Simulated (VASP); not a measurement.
# WAu (P4/mmm) in VASP: a series of runs

The runs below take WAu through single point, relaxation of volume and atoms at fixed shape, with PBE.

All numbers are computed with VASP 6.6.1; they aren't measurements. Logs are shortened: lines on timing, memory, paths and dates and some standing lists are left out, and cuts for length are marked.

### Step 1. The cell of the first run

It takes space group P4/mmm (No. 123, tetragonal). Conventional cell: a = 2.865 Å, b = 2.865 Å, c = 4.052 Å, α = 90.00°, β = 90.00°, γ = 90.00°. Within 3.8 Å of Au (site symmetry 4/mmm) lie 4 Au at 2.87 Å and 8 W at 2.87 Å. Within 3.8 Å of W (site symmetry 4/mmm) lie 8 Au at 2.87 Å and 4 W at 2.87 Å.

### Step 2. Single point, PBE

INCAR

```
SYSTEM = WAu
PREC = Accurate
ENCUT = 500
EDIFF = 1E-6
ISMEAR = 0
SIGMA = 0.1
LREAL = .False.
LASPH = .True.
NELM = 120
ALGO = Normal
ISIF = 2
LWAVE = .False.
LCHARG = .True.
GGA = PE
LELF = .True.
LVHAR = .True.
NBANDS = 33
GGA_COMPAT = .False.
```

KPOINTS

```
Automatic mesh
0
Gamma
  6 6 6
  0 0 0
```

POSCAR

```
WAu
1.0
    4.0523235960      0.0000000000      0.0000000000
    0.0000000000      4.0523235960      0.0000000000
    0.0000000000      0.0000000000      4.0523235960
Au W
2 2
Direct
    0.0000000000      0.0000000000      0.0000000000
    0.0000000000      0.5000000000      0.5000000000
    0.5000000000      0.0000000000      0.5000000000
    0.5000000000      0.5000000000      0.0000000000
```

Potentials or basis: VASP PAW PBE potentials, release 64 (Au, W_sv).

Launch:

```bash
$ cat potpaw_PBE.64/Au/POTCAR potpaw_PBE.64/W_sv/POTCAR > POTCAR
$ mpirun -np 1 vasp_std > vasp.out
```

OUTCAR:

```text
SYSTEM = WAu
   PREC = Accurate
   ENCUT = 500
   EDIFF = 1E-6
   ISMEAR = 0
   LREAL = .False.
   LASPH = .True.
   NELM = 120
   ISIF = 2
   GGA = PE

 ion  position               nearest neighbor table
   1  0.000  0.000  0.000-   2 2.87   3 2.87   4 2.87   2 2.87   3 2.87   2 2.87   4 2.87   2 2.87
                             3 2.87   4 2.87   3 2.87   4 2.87
   2  0.000  0.500  0.500-   1 2.87   3 2.87   4 2.87   1 2.87   4 2.87   1 2.87   3 2.87   1 2.87
                             3 2.87   4 2.87   4 2.87   3 2.87
   3  0.500  0.000  0.500-   1 2.87   2 2.87   4 2.87   1 2.87   4 2.87   2 2.87   4 2.87   4 2.87
                             1 2.87   2 2.87   1 2.87   2 2.87
   4  0.500  0.500  0.000-   1 2.87   2 2.87   3 2.87   2 2.87   3 2.87   1 2.87   3 2.87   3 2.87
                             1 2.87   2 2.87   2 2.87   1 2.87

  LATTYP: Found a simple cubic cell.
 ALAT       =     4.0523235960

  Lattice vectors:

 A1 = (   4.0523235960,   0.0000000000,   0.0000000000)
 A2 = (   0.0000000000,   4.0523235960,   0.0000000000)
 A3 = (   0.0000000000,   0.0000000000,   4.0523235960)

Analysis of symmetry for initial positions (statically):
=====================================================================
 Subroutine PRICEL returns following result:

  LATTYP: Found a simple tetragonal cell.
 ALAT       =     2.8654254943
 C/A-ratio  =     1.4142135624

  Lattice vectors:

 A1 = (   0.0000000000,   2.0261617980,  -2.0261617980)
 A2 = (   0.0000000000,   2.0261617980,   2.0261617980)
 A3 = (   4.0523235960,   0.0000000000,   0.0000000000)

   2 primitive cells build up your supercell.

 Routine SETGRP: Setting up the symmetry group for a
 simple cubic supercell.

 Subroutine GETGRP returns: Found 16 space group operations
 (whereof 16 operations were pure point group operations)
 out of a pool of 48 trial point group operations.

The static configuration has the point symmetry D_4h.

Analysis of symmetry for dynamics (positions and initial velocities):
=====================================================================
 Subroutine PRICEL returns following result:

  LATTYP: Found a simple tetragonal cell.
 ALAT       =     2.8654254943
 C/A-ratio  =     1.4142135624

  Lattice vectors:

 A1 = (   0.0000000000,   2.0261617980,  -2.0261617980)
 A2 = (   0.0000000000,   2.0261617980,   2.0261617980)
 A3 = (   4.0523235960,   0.0000000000,   0.0000000000)

   2 primitive cells build up your supercell.

 Routine SETGRP: Setting up the symmetry group for a
 simple cubic supercell.

 Subroutine GETGRP returns: Found 16 space group operations
 (whereof 16 operations were pure point group operations)
 out of a pool of 48 trial point group operations.

The dynamic configuration has the point symmetry D_4h.

 Subroutine INISYM returns: Found 16 space group operations
 (whereof 16 operations are pure point group operations),
 and found     2 'primitive' translations

----------------------------------------------------------------------------------------

                                     Primitive cell

  volume of cell :      33.2723

  direct lattice vectors                    reciprocal lattice vectors
     0.000000000  2.026161798 -2.026161798     0.000000000  0.246772000 -0.246772000
     0.000000000  2.026161798  2.026161798     0.000000000  0.246772000  0.246772000
     4.052323596  0.000000000  0.000000000     0.246772000  0.000000000  0.000000000

  length of vectors
     2.865425494  2.865425494  4.052323596     0.348988310  0.348988310  0.246772000

  position of ions in fractional coordinates (direct lattice)
     0.000000000  0.000000000  0.000000000
     0.500000000  0.500000000  0.500000000

  ion indices of the primitive-cell ions
   primitive index   ion index
                 1           1
                 2           3

----------------------------------------------------------------------------------------

 KPOINTS: Automatic mesh

Automatic generation of k-mesh.
 Grid dimensions read from file:
 generate k-points for:    6    6    6

 Generating k-lattice:

  Cartesian coordinates                     Fractional coordinates (reciprocal lattice)
     0.041128667  0.000000000  0.000000000     0.166666667  0.000000000  0.000000000
     0.000000000  0.041128667  0.000000000     0.000000000  0.166666667  0.000000000
     0.000000000  0.000000000  0.041128667     0.000000000  0.000000000  0.166666667

  Length of vectors
     0.041128667  0.041128667  0.041128667

  Shift w.r.t. Gamma in fractional coordinates (k-lattice)
     0.000000000  0.000000000  0.000000000

 Subroutine IBZKPT returns following result:
 ===========================================

 Found     40 irreducible k-points:

 Following reciprocal coordinates:
            Coordinates               Weight
  0.000000  0.000000  0.000000      1.000000
  0.166667  0.000000  0.000000      2.000000
  0.000000  0.166667  0.000000      4.000000
  0.333333  0.000000  0.000000      2.000000
  0.000000  0.333333  0.000000      4.000000
  0.500000  0.000000  0.000000      1.000000
[... 16 lines left out ...]
  0.166667  0.166667  0.166667      8.000000
  0.333333  0.166667  0.166667      8.000000
 [... further k-points ...]
   k-points           NKPTS =     40   k-points in BZ     NKDIM =     40   number of bands    NBANDS=     33
   number of dos      NEDOS =    301   number of ions     NIONS =      4
   total plane-waves  NPLWV =  27000
   dimension x,y,z NGX =    30 NGY =   30 NGZ =   30
   dimension x,y,z NGXF=    60 NGYF=   60 NGZF=   60
   ions per type =               2   2
   NGX,Y,Z   is equivalent  to a cutoff of  12.31, 12.31, 12.31 a.u.
   NGXF,Y,Z  is equivalent  to a cutoff of  24.61, 24.61, 24.61 a.u.
 SYSTEM =  WAu
   PREC   = accura    normal or accurate (medium, high low for compatibility)
   ISTART =      0    job   : 0-new  1-cont  2-samecut
   ICHARG =      2    charge: 1-file 2-atom 10-const
   ISPIN  =      1    spin polarized calculation?
   LNONCOLLINEAR =      F non collinear calculations
   LSORBIT =      F    spin-orbit coupling
   LASPH  =      T    aspherical Exc in radial PAW
   ENCUT  =  500.0 eV  36.75 Ry    6.06 a.u.   7.39  7.39  7.39*2*pi/ulx,y,z
   NELM   =    120;   NELMIN=  2; NELMDL= -5     # of ELM steps
   EDIFF  = 0.1E-05   stopping-criterion for ELM
   LREAL  =      F    real-space projection
   EDIFFG = 0.1E-04   stopping-criterion for IOM
   NSW    =      0    number of steps for IOM
   IBRION =     -1    ionic relax: 0-MD 1-quasi-New 2-CG
   NFREE  =      0    steps in history (QN), initial steepest desc. (CG)
   ISIF   =      2    stress and relaxation
   ISYM   =      2    0-nonsym 1-usesym 2-fastsym
   POTIM  = 0.5000    time-step for ionic-motion
   TEBEG  =    0.0;   TEEND  =   0.0 temperature during run
   PSTRESS=    0.0 pullay stress
   NELECT =      50.0000    total number of electrons
   NUPDOWN=      -1.0000    fix difference up-down
   EMIN   =  10.00;   EMAX   =-10.00  energy-range for DOS
   EFERMI =   0.00;   METHOD = LEGACY
   ISMEAR =     0;   SIGMA  =   0.10  broadening in eV -4-tet -1-fermi 0-gaus
   EFERMI_NEDOS =   21; number of points for ismear=-14 and -15
   IALGO  =     38    algorithm
   IMIX   =      4    mixing-type and parameters
     AMIX     =   0.40;   BMIX     =  1.00
     AMIX_MAG =   1.60;   BMIX_MAG =  1.00
  volume/ion in A,a.u.               =      16.64       112.27
  Fermi-wavevector in a.u.,A,eV,Ry     =   1.488312  2.812502 30.137901  2.215073
  Thomas-Fermi vector in A             =   2.601363
   LORBIT       =      0    0 simple, 1 ext, 2 COOP (PROOUT), +10 PAW based schemes
   GGA     = PE    functional components
   LHFCALC =     F    Hartree Fock is set to
   AEXX    =    0.0000 exact exchange contribution
   IVDW    =     0    specifies the selected vdW correction
   LEPSILON=     F    determine dielectric tensor
   LRPA    =     F    only Hartree local field effects (RPA)
 non-spin polarized calculation
 Gauss-broadening in eV      SIGMA  =   0.10
  energy-cutoff  :      500.00
  volume of cell :       66.54
 maximum number of plane-waves:      1743
 NGX is ok and might be reduce to    30
   NGX = 15   NGY = 15   NGZ = 15

 number of electron      49.9999995 magnetization

 Free energy of the ion-electron system (eV)
  ---------------------------------------------------
  ext. energy  EPLUGINS =         0.00000000
  ---------------------------------------------------
  free energy    TOTEN  =       -30.36675162 eV

  energy without entropy =      -30.34198500  energy(sigma->0) =      -30.35436831

 E-fermi :  10.5717     XC(G=0): -13.1478

 val. band max:       10.4961655600   @ k =   0.0000   0.3333   0.0000
 cond. band min:      10.5738527741   @ k =   0.5000   0.1667   0.1667
 fundamental gap:      0.0776872141
 Fermi energy:        10.5717159390

 k-point     1 :       0.0000    0.0000    0.0000
  band No.  band energies     occupation
      1     -63.8091      2.00000
      2     -63.7441      2.00000
      3     -28.1539      2.00000
      4     -28.1539      2.00000
      5     -28.0730      2.00000
      6     -27.9537      2.00000
[... 25 lines left out ...]
     32      15.6495      0.00000
     33      18.0338      0.00000

 k-point     2 :       0.1667    0.0000    0.0000
  band No.  band energies     occupation
      1     -63.8090      2.00000
      2     -63.7441      2.00000
      3     -28.1546      2.00000
      4     -28.1546      2.00000
      5     -28.0785      2.00000
      6     -27.9570      2.00000
[... 25 lines left out ...]
     32      15.6515      0.00000
     33      16.3110      0.00000
[... 754 lines left out ...]
     32      15.8739      0.00000
     33      17.5635      0.00000

 k-point    24 :       0.3333    0.1667    0.1667
  band No.  band energies     occupation
      1     -63.8007      2.00000
      2     -63.7520      2.00000
      3     -28.1730      2.00000
      4     -28.0727      2.00000
      5     -28.0209      2.00000
      6     -27.9783      2.00000
[... 25 lines left out ...]
     32      16.2428      0.00000
     33      16.4287      0.00000

 [... further k-points ...]

------------------------ aborting loop because EDIFF is reached ----------------------------------------

  FORCE on cell =-STRESS in cart. coord.  units (eV):
  Direction    XX          YY          ZZ          XY          YZ          ZX
  --------------------------------------------------------------------------------------
  -------------------------------------------------------------------------------------
  Total        2.6136143     -1.3384243     -1.3384243      0.0000000      0.0000000      0.0000000
  in kB       62.9273907    -32.2249354    -32.2249354      0.0000000      0.0000000      0.0000000
  external PRESSURE =      -0.5074934 kB  Pullay stress =       0.0000000 kB

 VOLUME and BASIS-vectors are now :
 -----------------------------------------------------------------------------
  energy-cutoff  :      500.00
  volume of cell :       66.54
      direct lattice vectors                 reciprocal lattice vectors
     4.052323596  0.000000000  0.000000000     0.246772000  0.000000000  0.000000000
     0.000000000  4.052323596  0.000000000     0.000000000  0.246772000  0.000000000
     0.000000000  0.000000000  4.052323596     0.000000000  0.000000000  0.246772000

 POSITION                                       TOTAL-FORCE (eV/Angst)
 -----------------------------------------------------------------------------------
      0.00000      0.00000      0.00000        -0.000000     -0.000000      0.000000
      0.00000      2.02616      2.02616        -0.000000     -0.000000      0.000000
      2.02616      0.00000      2.02616         0.000000      0.000000     -0.000000
      2.02616      2.02616      0.00000         0.000000     -0.000000      0.000000
 -----------------------------------------------------------------------------------
    total drift:                                0.000000      0.000000     -0.000000

  FREE ENERGIE OF THE ION-ELECTRON SYSTEM (eV)
  ---------------------------------------------------
  free  energy   TOTEN  =       -30.3667516222 eV

  energy  without entropy=      -30.3419850048  energy(sigma->0) =      -30.35436831
```

Run time: 32 s. Hardware: 1 thread of Intel Xeon 6975P-C (Granite Rapids), shared host; peak memory 0.21 GiB.

What came out:

```yaml
Free_energy: -30.3668 eV
Pressure: -0.1 GPa
Band_gap_on_the_k_mesh: zero (band 25 reaches 11.90 eV, above the bottom of band 26 at 9.96 eV)
```

Caveat: spin-orbit coupling is left out, which moves the levels of the heavy elements.

### Step 3. Relaxation of volume and atoms at fixed shape, PBE

This run uses another cell than the first one, of 16.36 Å³/atom, 0.984 times its volume.

INCAR

```
SYSTEM = WAu
ALGO = Normal
EDIFF = 1E-7
EDIFFG = -0.03
ENCUT = 500
GGA = PE
GGA_COMPAT = .False.
IBRION = 2
ISIF = 8
ISMEAR = 0
LASPH = .True.
LCHARG = .False.
LREAL = .False.
LWAVE = .False.
NELM = 120
NELMIN = 4
NSW = 60
PREC = Accurate
SIGMA = 0.1
```

KPOINTS

```
k-points
0
Gamma
  6 6 6
  0 0 0
```

POSCAR

```
WAu
1.0
    4.0300000000      0.0000000000      0.0000000000
    0.0000000000      4.0300000000      0.0000000000
    0.0000000000      0.0000000000      4.0300000000
Au W
2 2
Direct
    0.0000000000      0.0000000000      0.0000000000
    0.0000000000      0.5000000000      0.5000000000
    0.5000000000      0.0000000000      0.5000000000
    0.5000000000      0.5000000000      0.0000000000
```

Potentials or basis: VASP PAW PBE potentials, release 64 (Au, W_sv).

Launch:

```bash
$ cat potpaw_PBE.64/Au/POTCAR potpaw_PBE.64/W_sv/POTCAR > POTCAR
$ mpirun -np 1 vasp_std > vasp.out
```

It took 75 s on 1 thread of Intel Xeon 6975P-C (Granite Rapids), shared host; peak memory 0.21 GiB.

The run converged. Its results:

```
Free energy                            : -30.3659 eV
Relaxed volume                         : 16.64 Å³/atom
Relaxed cell                           : a = 4.052 Å, b = 4.052 Å, c = 4.052 Å, α = 90.00°, β = 90.00°, γ = 90.00°
Space group after relaxing (to 0.05 Å) : P4/mmm (No. 123)
Energy gained by relaxing              : 3.3 meV/atom
Ionic steps                            : 3
Pressure after relaxing                : -0.1 GPa
Band gap on the k mesh                 : zero (band 25 reaches 11.90 eV, above the bottom of band 26 at 9.96 eV)
```

Stress tensor (GPa, compression positive):
```
 6.29  0.00  0.00
 0.00 -3.23  0.00
 0.00  0.00 -3.23
```

The path:
```csv
step,energy change (eV),largest force (eV/Å),pressure (GPa),volume (Å³)
1,0.0000,0.0000,4.03,65.45
2,0.0725,0.0000,-9.08,69.43
3,-0.0133,0.0000,-0.06,66.55
```

Final structure:
```
Au W
1.0
     4.05239    0.00000    0.00000
     0.00000    4.05239    0.00000
     0.00000    0.00000    4.05239
Au W
2 2
Direct
  0.00000 0.00000 0.00000
  0.00000 0.50000 0.50000
  0.50000 0.00000 0.50000
  0.50000 0.50000 0.00000
```

Levels at points of the mesh, in eV from the Fermi level:
| k point | band 22 | band 23 | band 24 | band 25 | band 26 | band 27 | band 28 | band 29 |
| --- | --- | --- | --- | --- | --- | --- | --- | --- |
| (0.00, 0.00, 0.00) | -1.05 | 1.32 | 1.32 | 1.33 | 1.55 | 1.55 | 2.11 | 2.57 |
| (0.50, 0.00, 0.00) | -3.00 | -3.00 | -2.23 | -0.70 | 0.90 | 0.91 | 0.91 | 3.09 |
| (0.00, 0.50, 0.00) | -0.92 | -0.55 | -0.55 | 0.01 | 0.01 | 0.16 | 0.16 | 1.88 |
| (0.50, 0.50, 0.00) | -3.24 | -0.35 | -0.35 | -0.18 | -0.18 | 0.35 | 0.35 | 2.39 |
| (0.00, 0.50, 0.50) | -2.94 | -2.36 | -2.36 | -0.61 | -0.61 | 0.37 | 0.37 | 1.75 |
| (0.50, 0.50, 0.50) | -1.54 | -1.09 | -1.09 | -0.48 | -0.48 | 1.53 | 1.53 | 2.41 |

Caveat: spin-orbit coupling is left out, which moves the levels of the heavy elements.
